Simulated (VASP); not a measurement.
# Gap, carriers and strain in SnSe2, part 2 of 3

The runs below take SnSe2 at its given cell and follow the band edges through several levels. The cell is generated by rule, not measured, and may not be a known phase.

VASP 6.6.1, plane waves and PAW; the level of theory is named at each step.

So far. Step 3 (Bands on a dense mesh): At -2.7 GPa the cell is away from the equilibrium volume of this level: left free, it would shrink.

The structure was built from a prototype and need not be the compound's stable phase.

## Step 4: Bands with spin-orbit coupling

This step: PBE, spin-orbit coupling; plane waves and PAW (Sn_d, Se); invented cell (VASP 6.6.1).

Spin-orbit coupling can split and shift the band edges, more so for heavy elements, so the bands are solved again with spinors.

Input file INCAR:

```
SYSTEM = SnSe2
PREC = Accurate
ENCUT = 400
EDIFF = 1E-06
NELM = 100
ISMEAR = 0
SIGMA = 0.02
LREAL = .FALSE.
ALGO = Normal
GGA = PE
LNONCOLLINEAR = .TRUE.
MAGMOM = 0 0 0 0 0 0 0 0 0
NBANDS = 38
GGA_COMPAT = .FALSE.
LASPH = .TRUE.
LSORBIT = .TRUE.
LORBIT = 11
LWAVE = .FALSE.
LCHARG = .FALSE.
KPAR = 4
ISIF = 2
```

Input file POSCAR:

```
SnSe2
1.0
    0.0000000000      3.5186000000      3.5186000000
    3.5186000000      0.0000000000      3.5186000000
    3.5186000000      3.5186000000      0.0000000000
Sn Se
1 2
Direct
    0.0000000000      0.0000000000      0.0000000000
    0.2500000000      0.2500000000      0.2500000000
    0.7500000000      0.7500000000      0.7500000000
```

Input file KPOINTS:

```
Automatic mesh
0
Gamma
8 8 8
0 0 0
```

Input file KPOINTS_OPT:

```
Line mode
16
Line-mode
Reciprocal
  0.00000000   0.00000000   0.00000000 GAMMA
  0.50000000   0.00000000   0.50000000 X

  0.50000000   0.00000000   0.50000000 X
  0.50000000   0.25000000   0.75000000 W

  0.50000000   0.25000000   0.75000000 W
  0.37500000   0.37500000   0.75000000 K

  0.37500000   0.37500000   0.75000000 K
  0.00000000   0.00000000   0.00000000 GAMMA

  0.00000000   0.00000000   0.00000000 GAMMA
  0.50000000   0.50000000   0.50000000 L

  0.50000000   0.50000000   0.50000000 L
  0.62500000   0.25000000   0.62500000 U

  0.62500000   0.25000000   0.62500000 U
  0.50000000   0.25000000   0.75000000 W

  0.50000000   0.25000000   0.75000000 W
  0.50000000   0.50000000   0.50000000 L

  0.50000000   0.50000000   0.50000000 L
  0.37500000   0.37500000   0.75000000 K

  0.62500000   0.25000000   0.62500000 U
  0.50000000   0.00000000   0.50000000 X
```

Potentials, in the order of the species: Sn_d and Se (PBE family, release 64).

Run with:

```sh
$ mpirun -np 4 vasp_ncl
```

What it wrote:

```text
[... set-up lines as in an earlier step ...]
 entering main loop
       N       E                     dE             d eps       ncg     rms          rms(c)
DAV:   1     0.218708641491E+03    0.21871E+03   -0.98965E+03  2300   0.128E+03
DAV:   2     0.214499576375E+02   -0.19726E+03   -0.18818E+03  2314   0.374E+02
DAV:   3    -0.920261120844E+01   -0.30653E+02   -0.29758E+02  2726   0.137E+02
DAV:   4    -0.107671373816E+02   -0.15645E+01   -0.15425E+01  2510   0.337E+01
DAV:   5    -0.108096054952E+02   -0.42468E-01   -0.42448E-01  3122   0.574E+00    0.335E+00
DAV:   6    -0.106405263574E+02    0.16908E+00   -0.29573E-01  2998   0.532E+00    0.197E+00
DAV:   7    -0.106435584627E+02   -0.30321E-02   -0.51138E-02  2582   0.120E+00    0.991E-01
DAV:   8    -0.106449775054E+02   -0.14190E-02   -0.30731E-03  2528   0.603E-01    0.428E-01
DAV:   9    -0.106454726856E+02   -0.49518E-03   -0.40489E-04  2788   0.168E-01    0.748E-02
DAV:  10    -0.106456088045E+02   -0.13612E-03   -0.13756E-04  2666   0.120E-01    0.364E-02
DAV:  11    -0.106457216054E+02   -0.11280E-03   -0.11434E-04  2488   0.624E-02    0.609E-03
DAV:  12    -0.106457303040E+02   -0.86985E-05   -0.13032E-05  2598   0.383E-02    0.290E-03
DAV:  13    -0.106457315847E+02   -0.12808E-05   -0.16565E-06  2028   0.852E-03    0.163E-03
DAV:  14    -0.106457317795E+02   -0.19471E-06   -0.25183E-07  1764   0.325E-03
   1 F= -.10645732E+02 E0= -.10645178E+02  d E =-.110812E-02  mag=    -0.0000     0.0000    -0.0000
 Start KPOINTS_OPT (optional k-point list driver)
k-point batch [1-29\160]
       N       E                     dE             ncg
DAV:   1     0.819727133234E+03   -0.12089E+05     2300
DAV:   2    -0.491227103820E+04   -0.57320E+04     2334
DAV:   3    -0.580415746584E+04   -0.89189E+03     2700
DAV:   4    -0.584900979658E+04   -0.44852E+02     2508
DAV:   5    -0.585026384001E+04   -0.12540E+01     3120
DAV:   6    -0.585028975179E+04   -0.25912E-01     2912
DAV:   7    -0.585029046905E+04   -0.71726E-03     3180
DAV:   8    -0.585029048407E+04   -0.15019E-04     2740
DAV:   9    -0.585029048427E+04   -0.19825E-06     1638
[...]
k-point batch [146-160\160]
       N       E                     dE             ncg
DAV:   1     0.877404334230E+04   -0.93399E+04     1176
DAV:   2     0.584793885292E+04   -0.29261E+04     1194
DAV:   3     0.538106076849E+04   -0.46688E+03     1396
DAV:   4     0.535824428610E+04   -0.22816E+02     1352
DAV:   5     0.535761044659E+04   -0.63384E+00     1610
DAV:   6     0.535759779527E+04   -0.12651E-01     1586
DAV:   7     0.535759751673E+04   -0.27854E-03     1618
DAV:   8     0.535759751309E+04   -0.36351E-05     1458
DAV:   9     0.535759751300E+04   -0.94829E-07      978
```

Elapsed: 62 s, on 4 MPI ranks of Intel Xeon 6975P-C (Granite Rapids), shared host; peak memory 1.5 GiB.

From OUTCAR (step 4):

```text
The static configuration has the point symmetry O_h .

 Found     29 irreducible k-points:

   k-points           NKPTS =     29   k-points in BZ     NKDIM =     29   number of bands    NBANDS=     38

   NELECT =      26.0000    total number of electrons

 E-fermi :   3.4784

 k-point     1 :       0.0000    0.0000    0.0000
  band No.  band energies     occupation
    ...
     24       1.9728      1.00000
     25       2.4317      1.00000
     26       2.4317      1.00000
     27       2.4317      1.00000
     28       2.4317      1.00000
     29       5.3583      0.00000
     30       5.3583      0.00000
     31       5.7841      0.00000
     32       5.7841      0.00000
     33       5.7841      0.00000
    ...

 k-point     2 :       0.1250    0.0000    0.0000
  band No.  band energies     occupation
    ...
     24       2.0403      1.00000
     25       2.3630      1.00000
     26       2.3630      1.00000
     27       3.0153      1.00000
     28       3.0153      1.00000
     29       5.5152      0.00000
     30       5.5152      0.00000
     31       5.8867      0.00000
     32       5.8867      0.00000
     33       5.9570      0.00000
    ...

  Total       -1.2828755     -1.2828755     -1.2828755     -0.0000000     -0.0000000      0.0000000
  in kB      -23.5914923    -23.5914923    -23.5914923     -0.0000000     -0.0000000      0.0000000
  external PRESSURE =     -23.5914923 kB  Pullay stress =       0.0000000 kB

 POSITION                                       TOTAL-FORCE (eV/Angst)
 -----------------------------------------------------------------------------------
      0.00000      0.00000      0.00000        -0.000000     -0.000000     -0.000000
      1.75930      1.75930      1.75930         0.000000      0.000000      0.000000
      5.27790      5.27790      5.27790        -0.000000      0.000000      0.000000
 -----------------------------------------------------------------------------------
    total drift:                                0.000000     -0.000000     -0.000000

  FREE ENERGIE OF THE ION-ELECTRON SYSTEM (eV)
  ---------------------------------------------------
  free  energy   TOTEN  =       -10.6457317795 eV

  energy  without entropy=      -10.6446236596  energy(sigma->0) =      -10.64517772

 Spin-Orbit-Coupling matrix elements
 Ion:    1  E_soc:     -0.0812211
 Ion:    2  E_soc:     -0.0801098
 Ion:    3  E_soc:     -0.0801098

 total charge
# of ion       s       p       d       tot
------------------------------------------
    1        1.301   0.682  10.003  11.986
    2        1.500   2.181   0.020   3.701
    3        1.500   2.181   0.020   3.701
--------------------------------------------------
tot          4.301   5.044  10.042  19.387

 magnetization (x)
# of ion       s       p       d       tot
------------------------------------------
    1       -0.000  -0.000   0.000  -0.000
    2       -0.000   0.000   0.000   0.000
    3       -0.000   0.000   0.000   0.000
--------------------------------------------------
tot         -0.000   0.000   0.000   0.000

 magnetization (y)
# of ion       s       p       d       tot
------------------------------------------
    1        0.000  -0.000   0.000   0.000
    2        0.000   0.000   0.000   0.000
    3        0.000   0.000   0.000   0.000
--------------------------------------------------
tot          0.000   0.000   0.000   0.000

 magnetization (z)
# of ion       s       p       d       tot
------------------------------------------
    1        0.000   0.000   0.000   0.000
    2        0.000   0.000   0.000   0.000
    3        0.000   0.000   0.000   0.000
--------------------------------------------------
tot          0.000   0.000   0.000   0.000

[... 7 parts as in an earlier step ...]

[... 5 further parts left out ...]
```

LASPH is switched on together with spin-orbit coupling, so the change from the scalar run holds both.

Numbers from this step:

```
SCF cycles              : 14
bands                   : 38
irreducible k-points    : 29
free energy (TOTEN)     : -10.65 eV
energy at zero smearing : -10.65 eV
Fermi energy            : 3.478 eV
pressure                : -2.359 GPa
```

The spin moment in the PAW sphere vanishes on all atoms.

On-site spin-orbit energy by atom:

```
atom  on-site spin-orbit energy (eV)
 Sn1                         -0.0812
 Se2                         -0.0801
 Se3                         -0.0801
```

Electronic bands along the path, in eV, zero at the Fermi level; # counts the bands kept:

```
          point     #7     #8     #9    #10    #11    #12    #13    #14
              Γ  -2.35  -2.35  -1.51  -1.51  -1.05  -1.05  -1.05  -1.05
0.47 of the way  -1.29  -1.29  -0.91  -0.91  -0.50  -0.50  -0.32  -0.32
              X  -1.07  -1.07   0.06   0.06   0.35   0.35   0.63   0.63
0.47 of the way  -0.87  -0.87  -0.67  -0.67   0.27   0.27   0.57   0.57
              W  -2.42  -2.42  -0.31  -0.31   0.38   0.38   0.45   0.45
0.47 of the way  -1.75  -1.75  -0.34  -0.34   0.13   0.13   0.47   0.47
              K  -1.14  -1.14  -0.43  -0.43  -0.29  -0.29   0.49   0.49
0.47 of the way  -2.44  -2.44  -1.75  -1.75  -0.25  -0.25   0.18   0.18
              Γ  -2.35  -2.35  -1.51  -1.51  -1.05  -1.05  -1.05  -1.05
0.47 of the way  -2.49  -2.49  -1.55  -1.55  -1.28  -1.28   0.26   0.26
              L  -2.57  -2.57  -1.84  -1.84  -1.62  -1.62   0.86   0.86
0.53 of the way  -2.05  -2.05  -1.03  -1.03  -0.41  -0.41   0.36   0.36
              U  -1.14  -1.14  -0.43  -0.43  -0.29  -0.29   0.49   0.49
0.53 of the way  -1.75  -1.75  -0.34  -0.34   0.13   0.13   0.47   0.47
              W  -2.42  -2.42  -0.31  -0.31   0.38   0.38   0.45   0.45
0.53 of the way  -2.54  -2.54  -0.79  -0.79  -0.48  -0.48   0.36   0.36
              L  -2.57  -2.57  -1.84  -1.84  -1.62  -1.62   0.86   0.86
0.53 of the way  -2.05  -2.05  -1.03  -1.03  -0.41  -0.41   0.36   0.36
              K  -1.14  -1.14  -0.43  -0.43  -0.29  -0.29   0.49   0.49
      jump to U  -1.14  -1.14  -0.43  -0.43  -0.29  -0.29   0.49   0.49
0.53 of the way  -0.90  -0.90  -0.27  -0.27   0.11   0.11   0.60   0.60
              X  -1.07  -1.07   0.06   0.06   0.35   0.35   0.63   0.63
```

Of the projections kept (Sn, Se), the largest for each band there; the rest of the weight can lie on other orbitals:

```
point       #7       #8       #9      #10      #11      #12      #13      #14
    Γ  Se 0.95  Se 0.95  Se 0.70  Se 0.70  Se 0.70  Se 0.70  Se 0.70  Se 0.70
    X  Se 0.56  Se 0.56  Se 0.97  Se 0.97  Se 0.97  Se 0.97  Se 1.00  Se 1.00
    W  Se 0.80  Se 0.80  Se 0.61  Se 0.61  Se 0.97  Se 0.97  Se 0.99  Se 0.99
    K  Se 0.81  Se 0.81  Se 0.77  Se 0.77  Se 0.79  Se 0.79  Se 0.99  Se 0.99
    Γ  Se 0.95  Se 0.95  Se 0.70  Se 0.70  Se 0.70  Se 0.70  Se 0.70  Se 0.70
    L  Se 0.82  Se 0.82  Se 0.95  Se 0.95  Se 0.95  Se 0.95  Se 0.71  Se 0.71
```

## Step 5: Orbitals for bands with HSE06

This step: PBE; plane waves and PAW (Sn_d, Se); invented cell (VASP 6.6.1).

The hybrid starts from PBE orbitals, which saves many expensive cycles.

Input file INCAR:

```
SYSTEM = SnSe2
PREC = Accurate
ENCUT = 400
EDIFF = 1E-05
NELM = 100
ISMEAR = 0
SIGMA = 0.02
LREAL = .FALSE.
ALGO = Normal
GGA = PE
NBANDS = 19
LORBIT = 11
LWAVE = .TRUE.
LCHARG = .FALSE.
KPAR = 4
```

POSCAR is that of step 4.

Input file KPOINTS:

```
Automatic mesh
0
Gamma
4 4 4
0 0 0
```

Run with:

```sh
$ mpirun -np 4 vasp_std
```

What it wrote:

```text
[... set-up lines as in an earlier step ...]
 entering main loop
       N       E                     dE             d eps       ncg     rms          rms(c)
DAV:   1     0.175746435517E+03    0.17575E+03   -0.10484E+04   304   0.124E+03
DAV:   2     0.914617204735E+01   -0.16660E+03   -0.16079E+03   318   0.325E+02
DAV:   3    -0.992409061684E+01   -0.19070E+02   -0.18731E+02   364   0.104E+02
DAV:   4    -0.106655138877E+02   -0.74142E+00   -0.73339E+00   345   0.213E+01
DAV:   5    -0.106819164817E+02   -0.16403E-01   -0.16401E-01   427   0.329E+00    0.340E+00
DAV:   6    -0.104798845459E+02    0.20203E+00   -0.53805E-01   377   0.578E+00    0.199E+00
DAV:   7    -0.104840870528E+02   -0.42025E-02   -0.45341E-02   340   0.127E+00    0.101E+00
DAV:   8    -0.104857829891E+02   -0.16959E-02   -0.45185E-03   333   0.703E-01    0.809E-02
DAV:   9    -0.104860668699E+02   -0.28388E-03   -0.28405E-04   370   0.162E-01    0.527E-02
DAV:  10    -0.104862662817E+02   -0.19941E-03   -0.26937E-04   325   0.125E-01    0.110E-02
DAV:  11    -0.104862789376E+02   -0.12656E-04   -0.44800E-05   321   0.698E-02    0.407E-03
DAV:  12    -0.104862823541E+02   -0.34164E-05   -0.53852E-06   231   0.133E-02
   1 F= -.10486282E+02 E0= -.10484462E+02  d E =-.364078E-02
 writing wavefunctions
```

Elapsed: 2.4 s, on 4 MPI ranks; peak memory 0.66 GiB.

OUTCAR, selected parts (step 5):

```text
   k-points           NKPTS =      8   k-points in BZ     NKDIM =      8   number of bands    NBANDS=     19

   NELECT =      26.0000    total number of electrons

 E-fermi :   3.4494

 k-point     1 :       0.0000    0.0000    0.0000
  band No.  band energies     occupation
    ...
     10       1.0301      2.00000
     11       1.0301      2.00000
     12       2.2792      2.00000
     13       2.2792      2.00000
     14       2.2792      2.00000
     15       5.6445      0.00000
     16       5.6445      0.00000
     17       5.6445      0.00000
     18       9.6778      0.00000
     19       9.6778      0.00000

  Total       -1.3732863     -1.3732863     -1.3732863      0.0000000     -0.0000000      0.0000000
  in kB      -25.2541042    -25.2541042    -25.2541042      0.0000000     -0.0000000      0.0000000
  external PRESSURE =     -25.2541042 kB  Pullay stress =       0.0000000 kB

 POSITION                                       TOTAL-FORCE (eV/Angst)
 -----------------------------------------------------------------------------------
      0.00000      0.00000      0.00000        -0.000000      0.000000      0.000000
      1.75930      1.75930      1.75930        -0.000000     -0.000000     -0.000000
      5.27790      5.27790      5.27790         0.000000      0.000000      0.000000
 -----------------------------------------------------------------------------------
    total drift:                                0.000000     -0.000000      0.000000

  FREE ENERGIE OF THE ION-ELECTRON SYSTEM (eV)
  ---------------------------------------------------
  free  energy   TOTEN  =       -10.4862823541 eV

  energy  without entropy=      -10.4826415741  energy(sigma->0) =      -10.48446196

[... 6 parts as in an earlier step ...]

[... 10 further parts left out ...]
```

The k-mesh is coarse for a metal.

Numbers from this step:

* SCF cycles: 12
* bands: 19
* irreducible k-points: 8
* free energy (TOTEN): -10.49 eV
* energy at zero smearing: -10.48 eV
* Fermi energy: 3.449 eV
* pressure: -2.525 GPa

The run ends at a pressure of -2.53 GPa.

(Part 2 of 3 ends here.)

[Lines on the potential files, build, host, timing and source positions are cut from VASP's logs without a mark.]

[Logs are printed without paths, hosts, clocks, repeated set-up lines and the standing remarks that a program may print on its own settings, such as how far it seeks lower states.]

[Hosts, paths, dates, database ids (printed as entryN), source tags and the programs' standing remarks are cut or masked in the printed files.]

[In band tables of VASP the shares of atoms and orbitals are scaled to a sum of 1 inside the atoms' spheres.]
